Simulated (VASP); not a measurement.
Calculation: PBE GGA, VASP's PBE PAW potentials (set 64) (plane waves; VASP).

VASP ran on this input.

**INCAR**
```
# general
SYSTEM  = Sr(111) slab
PREC    = Normal
ENCUT   = 400
LREAL   = .FALSE.
LASPH   = .TRUE.

# electronic loop
EDIFF   = 1E-6
NELM    = 100
NELMIN  = 4
ALGO    = Normal
LMAXMIX = 4

# smearing
ISMEAR  = 1
SIGMA   = 0.1

# functional
GGA     = PE

# output
LWAVE   = .FALSE.
LCHARG  = .FALSE.
LORBIT  = 11
LVHAR   = .TRUE.

# other
LDIPOL  = .TRUE.
IDIPOL  = 3
DIPOL   = 0.5 0.5 0.5
```

### KPOINTS
```
Automatic mesh
0
Gamma
8 8 1
0 0 0
```

POSCAR:
```
Sr(111) slab
1
    4.2563446125     0.0000000000     0.0000000000
   -2.1281728013     3.6861023536     0.0000000000
    0.0000000000     0.0000000000    28.7516100404
Sr
4
Direct
  1.0000000000   1.0000000000   0.3196940111
  0.6666670000   0.3333330000   0.4382533838
  0.3333330000   0.6666670000   0.5617466162
  0.0000000000   0.0000000000   0.6803059889
```

POTCAR, in this order: Sr_sv (PBE.64 set). Program: vasp_std. Read from the step before: WAVECAR.

Problem. What will the output report for the number of irreducible k-points (NKPTS), largest plane-wave count, number of space-group operations, FFT grid (NGX, NGY, NGZ)?

Solution. 
| Property | Result |
|---|---|
| number of irreducible k-points (NKPTS) | 10 |
| largest plane-wave count | 8221 |
| number of space-group operations | 12 |
| FFT grid (NGX, NGY, NGZ) | 24 × 24 × 144 |

The cell is a thin slab with vacuum, built from Sr (fcc): (111) face.
